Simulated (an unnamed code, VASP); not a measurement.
# CaPtS3: VASP beside the unnamed code, part 2 of 2

Wanted: the spread between two codes on one cell, functional and k mesh. The cell is generated by rule, not measured, and may not be a known phase. The cell is taken from a series of runs on this material, whose earlier steps may have relaxed, scaled, displaced or heated it; both programs get it as it stands.

VASP 6.6.1 and the unnamed code.

So far: Set-up; VASP: relaxation of cell and atoms, PBEsol.

The structure was built from a prototype and need not be the compound's stable phase.

**3. The unnamed code: relaxation of cell and atoms, PBEsol**

Level of this step: the unnamed code beside VASP: Kohn-Sham DFT, plane waves, PBEsol (unnamed code).

The unnamed code runs on its default PAW (the set named soft_2) files.

The same cell, functional, mesh and smearing now go to the unnamed code, which takes its cutoff from its data sets.

The input, input.yaml:

```yaml
crystal:
  lattice:
    - [5.1876, 0.0, 0.0]
    - [0.0, 5.1876, 0.0]
    - [0.0, 0.0, 5.1876]
  atoms:
    - { symbol: Ca, position: [0.0, 0.0, 0.0] }
    - { symbol: Pt, position: [0.5, 0.5, 0.5] }
    - { symbol: S, position: [0.5, 0.5, 0.0] }
    - { symbol: S, position: [0.5, 0.0, 0.5] }
    - { symbol: S, position: [0.0, 0.5, 0.5] }
kpoints:
  mp_grid: { grid: [4, 4, 4] }
hamiltonian:
  xc: pbesol
scf:
  occupations: { method: fermi_dirac, width: 0.02 }
relax:
  f_tol: 0.01
  max_steps: 80
  cell: {}
output:
  write_density: true
  write_potential: true
  elf: true
  volumetric_format: npy
```

Started as:

```console
$ dft run input.yaml --threads 4 --pin off --max-ram 9216MiB --backend cpu --events-out ev --progress --plain --runs-dir out
```

Numbers of over 12 decimals in the logs are rounded to 6 here.

The log of the run:

```text
Engine: dft, x86_64-unknown-linux-gnu
Pseudopotentials: kind: paw
Pseudopotential: Ca, paw, valence charge 10, recommended cutoff 420 eV (normal), Ca.paw
Pseudopotential: Pt, paw, valence charge 18, recommended cutoff 420 eV (normal), Pt.paw
Pseudopotential: S, paw, valence charge 6, recommended cutoff 420 eV (normal), S.paw
Functional definition: PBEsol
  exchange = pbesol_x
  correlation = pbesol_c
Crystal: 5 atoms, lattice volume = 139.605 Å³
Basis set: ecut = 420 eV, 2777 PW (Γ), exchange–correlation on 72×72×72 points (8 copies of the dense FFT grid, shifted against one another)
Bands: 28, of which v1, the nominal top of the filled ones, is band 23 counted from 1 (22 counted from 0)
Symmetry: 48 space group operations
Space group: Pm-3m (ITA 221), of the structure as read, at distance tolerance 5.2e-5 Å
k-points: 10 of 64
Non-local potential: Ca, projectors of the file, l = 0: 3, l = 1: 2, l = 2: 2
Non-local potential: Pt, projectors of the file, l = 0: 3, l = 1: 2, l = 2: 2, l = 3: 1
Non-local potential: S, projectors of the file, l = 0: 2, l = 1: 2, l = 2: 2
PAW form: soft (Blöchl's): semilocal exchange-correlation on the pseudo side does not see the compensation charge
PAW frozen core: Ca, regenerated for the run's functional, and the local potential with it (the file was generated under x = pbe(κ = 0.804, μ = 0.219515), c = pbe(β = 0.066725))
PAW frozen core: Pt, regenerated for the run's functional, and the local potential with it (the file was generated under x = pbe(κ = 0.804, μ = 0.219515), c = pbe(β = 0.066725))
PAW frozen core: S, regenerated for the run's functional, and the local potential with it (the file was generated under x = pbe(κ = 0.804, μ = 0.219515), c = pbe(β = 0.066725))
PAW one-centre angular grid: Ca, 110 points (default); XC on 64 Gauss nodes
PAW one-centre angular grid: Pt, 590 points (default); XC on 64 Gauss nodes
PAW one-centre angular grid: S, 110 points (default); XC on 64 Gauss nodes
Initial density: superposition of atomic densities (neutral atoms: chi_scale 0, normalization atom), corrected by the library's trained network
Initial wavefunctions: pseudopotential atomic-orbital guess
Functional: x = pbesol(κ = 0.804, μ = 0.123457), c = pbesol(β = 0.046)
SCF iter   1: F=—  HF=-16833.000737 eV  |F-HF|=—  |Δ(HF+E_count)|=         —  Δρ=5.62e-3  dr2=6.62e-2  ethr=1.77e-3  ⟨swp⟩=7.8  Hψ=1352  notcnv=0
preconditioner: auto → Kerker (q_TF=auto, 2.267 Å⁻¹)  [metal: Δε(μ)=0.014 eV  Ē_g=6.377 eV  σ=0.020 eV  W_gap=0.17  n_scr=26 (ndim 8)  ℏωp=17.2 eV  f_vac=0.001  D(μ)=16.04/eV (n_scr^D=250)]
SCF iter   2: F=—  HF=-16832.991424 eV  |F-HF|=—  |Δ(HF+E_count)|=   9.31e-3  Δρ=3.03e-3  dr2=2.00e-2  ethr=1.44e-4  ⟨swp⟩=2.0  Hψ=389  notcnv=0  defer=3
SCF iter   3: F=—  HF=-16832.987521 eV  |F-HF|=—  |Δ(HF+E_count)|=   3.90e-3  Δρ=3.61e-4  dr2=2.86e-4  ethr=4.35e-5  ⟨swp⟩=2.0  Hψ=464  notcnv=0  defer=4
SCF iter   4: F=—  HF=-16832.987509 eV  |F-HF|=—  |Δ(HF+E_count)|=   1.28e-5  Δρ=1.42e-4  dr2=5.68e-5  ethr=6.21e-7  ⟨swp⟩=2.1  Hψ=443  notcnv=0  defer=4
SCF iter   5: F=—  HF=-16832.987643 eV  |F-HF|=—  |Δ(HF+E_count)|=   1.35e-4  Δρ=3.91e-5  dr2=6.15e-6  ethr=1.23e-7  ⟨swp⟩=2.4  Hψ=452  notcnv=0  defer=4
SCF iter   6: F=—  HF=-16832.987643 eV  |F-HF|=—  |Δ(HF+E_count)|=   5.77e-7  Δρ=1.30e-5  dr2=7.31e-7  ethr=1.34e-8  ⟨swp⟩=2.3  Hψ=389  notcnv=0  defer=4
SCF iter   7: F=-16832.987643 eV  HF=-16832.987643 eV  |F-HF|=4.76e-8  |Δ(HF+E_count)|=   1.43e-7  Δρ=4.99e-6  dr2=8.13e-8  ethr=2.17e-10  ⟨swp⟩=8.0  Hψ=1721  notcnv=0
SCF 1 converged in 7 iterations: F = -16832.987643 eV  dr2 = 8.13e-8
  greatest PAW one-centre occupation: 1.000 electrons in one spin orbital (limit 2), on the Pt atom at site 1 (counted from 0), in its partial waves of l = 0
relax step   1: F+E_penalty+E_count = -16832.98764273 eV  Δ(F+E_penalty+E_count) = +0.000e0 eV  max|allowed force component| = 2.891e-28 eV/Å  Δτ_max = 0.0000 Å  P = -13.339 GPa  Ω = 139.605 Å³  (7 SCF iters, dr2 threshold 1.00e-7 eV, accepted)
[...]
relax step   4: F+E_penalty+E_count = -16834.93489394 eV  Δ(F+E_penalty+E_count) = -5.680e-3 eV  max|allowed force component| = 1.341e-29 eV/Å  Δτ_max = 0.0000 Å  P = -0.429 GPa  Ω = 104.624 Å³  energy of the carried Pulay correction = +1.920e-3 eV  (6 SCF iters, dr2 threshold 5.00e-7 eV, accepted)
[...]
relax step   5: F+E_penalty+E_count = -16834.93558515 eV  Δ(F+E_penalty+E_count) = -6.912e-4 eV  max|allowed force component| = 2.958e-30 eV/Å  Δτ_max = 0.0000 Å  P = -0.013 GPa  Ω = 104.146 Å³  energy of the carried Pulay correction = +1.950e-3 eV  (6 SCF iters, dr2 threshold 4.60e-7 eV, accepted)
[...]
relax step   6: F+E_penalty+E_count = -16834.93306122 eV  Δ(F+E_penalty+E_count) = +2.524e-3 eV  max|allowed force component| = 5.772e-30 eV/Å  Δτ_max = 0.0000 Å  P = -0.010 GPa  Ω = 104.146 Å³  stress off target by 1.02e-2 GPa  SCF on the basis re-selected at this cell (its energy is not comparable with the rows above)  (6 SCF iters)
basis re-selected at this cell: Δ(F+E_penalty+E_count) = +2.524e-3 eV, ΔP = +0.002 GPa vs the last step (what re-selecting the basis moved, of the pressure what is left beyond the Pulay correction that the steps carried, after the strain that the cell walked since its last selection, with what the two solves' SCF thresholds leave and, on support functions, any second-order correction that the steps lacked; it is no measure of the basis error at this ecutwfc). The dense FFT grid was sized anew with the basis: this SCF ran on 32×32×32 points, the steps before it on 36×36×36, so part of this shift can come from that change (see relax.cell in the input reference). [rest of the remark cut]
SCF converged after 6 iterations
Free energy (F): -16834.933061 eV
Harris-Foulkes:  -16834.933061 eV  (|F-HF|=3.64e-12)
Internal energy: -16834.919685 eV  (E = F + TS)
E sigma→0 (E₀):  -16834.926373 eV
Entropy (-TS):   -0.013376 eV (-2.675 meV/atom)
Fermi energy:    8.373938 eV
--- Per-component energies (eV) ---
  E_band       = -486.591627
  E_kinetic    = 1235.410962
  E_local      = -3978.839832  (includes V_loc(G=0)·N_el)
  E_nonlocal   = 353.782248
  E_hartree    = 1504.144521
  E_xc         = -684.099652
  E_vxc        = -734.264697  (∫ρ·V_xc dr)
  E_paw        = -11905.638955  (= ΣΔE_a)
  E_vpaw       = -370.969521  (= ΣTr[D̂ρ^β])
  E_aug_tail   = 0.000176  (compensation charges beyond the density's cutoff)
  E_ewald      = -3360.270779
  E_core_change = 0.591623  (= ΣΔE_core)
  E_smearing   = -0.013376  (= −TS)
  E_closure    = 0.000000  (closes the sum)
  Σ components = -16834.933061   (vs F -16834.933061, Δ=0.00e0)
--- Forces (eV/Å), atoms counted from 1 ---
  atom   1  Ca     0.00000000     0.00000000    -0.00000000
  atom   2  Pt    -0.00000000     0.00000000     0.00000000
  atom   3  S      0.00000000    -0.00000000    -0.00000000
  atom   4  S     -0.00000000    -0.00000000    -0.00000000
  atom   5  S      0.00000000     0.00000000    -0.00000000
  max |Σ_I F_I| component: 2.70e-30 eV/Å
--- Stress (GPa, compression-positive) ---
       -0.010238      -0.000000       0.000000
       -0.000000      -0.010238       0.000000
        0.000000       0.000000      -0.010238
  P = ⅓ Tr σ = -0.0102 GPa (-0.102 kbar)
--- Band table (eV; the first three rows and the last of 10) ---
  k-point 0: bands = [... 19 lower, 7.3399, 7.3399, 7.3399, 7.9756, 7.9756, 7.9756, 9.7627, 11.4472, ... 1 higher]
  k-point 1: bands = [... 19 lower, 6.8970, 7.5759, 7.5759, 8.1318, 8.1318, 8.4393, 11.1428, 11.9320, ... 1 higher]
  k-point 2: bands = [... 19 lower, 6.6121, 7.6385, 7.6385, 8.4307, 8.4307, 8.6172, 12.1870, 12.4281, ... 1 higher]
  k-point 9: bands = [... 19 lower, 7.8208, 8.8615, 8.8615, 8.8615, 11.0260, 12.2952, 12.2952, 12.2952, ... 1 higher]
--- Relaxed structure (5 steps of the walk, 5 accepted, 1 SCFs on fresh bases) ---
  F+E_penalty+E_count = -16834.93306122 eV   max|allowed force component| = 5.772e-30 eV/Å   (the final SCF, on the basis selected at the relaxed cell)
  cell:  # Å, volume = 104.1459 Å³
    - [4.704867, 0, 0]
    - [0, 4.704867, 0.0]
    - [0, 0.0, 4.704867]
  atoms:
    - { symbol: Ca, position: [0, 0, 0] }
    - { symbol: Pt, position: [0.5, 0.5, 0.5] }
    - { symbol: S, position: [0.5, 0.5, 0] }
    - { symbol: S, position: [0.5, 0, 0.5] }
    - { symbol: S, position: [0, 0.5, 0.5] }
```

The job ended after 4.8 s (4 threads of Intel Xeon Platinum 8259CL at 2.50GHz (Skylake/Cascade Lake), shared host; peak memory 0.52 GiB).

Reading the cycles: dr2 is the Hartree energy of the density residual (eV), the measure of convergence; HF is the Harris–Foulkes estimate of the energy, which meets the free energy F at convergence.

**4. Side by side**

Known differences besides the potentials themselves: the data sets hold 46 valence electrons in the unnamed code (on its default PAW (the set named soft_2) files) and 38 in VASP; the cutoff is 420 eV in the unnamed code and 600 eV in VASP; the unnamed code makes its cores anew for this functional, VASP keeps those of its PBE data sets; the unnamed code adds a Pulay correction to the stress that steers its cell, VASP none. Total energies have different zeros and are not compared.

Both answers:

```csv
quantity,unnamed code,VASP,difference
volume (Å³),104.15,104.18,-0.03 %
"edge a after relaxation, in the typed setting (Å)",4.705,4.705,-0.01 %
```

**5. What came out**

| Quantity | Value |
| --- | --- |
| difference in volume (relaxation of cell and atoms, PBEsol) | -0.034 % |

**Reading.** The difference in volume is -0.034 % (relaxation of cell and atoms, PBEsol), within the 1.2 % picked in this series as the mark of a large difference, as far as the stopping tolerances let one tell. The data sets hold unlike numbers of valence electrons (46 in the unnamed code and 38 in VASP), so part of the differences may come from the potentials. How closely two codes agree says nothing of how well the functional describes the real material.

[Lines on the potential files, build, host, timing and source positions are cut from VASP's logs without a mark.]

[Logs are printed without paths, hosts, clocks, repeated set-up lines and the standing remarks that a program may print on its own settings, such as how far it seeks lower states.]

[Hosts, paths, dates, database ids (printed as entryN), source tags and the programs' standing remarks are cut or masked in the printed files.]

[VASP runs that did not converge can be left out without a line of their own.]
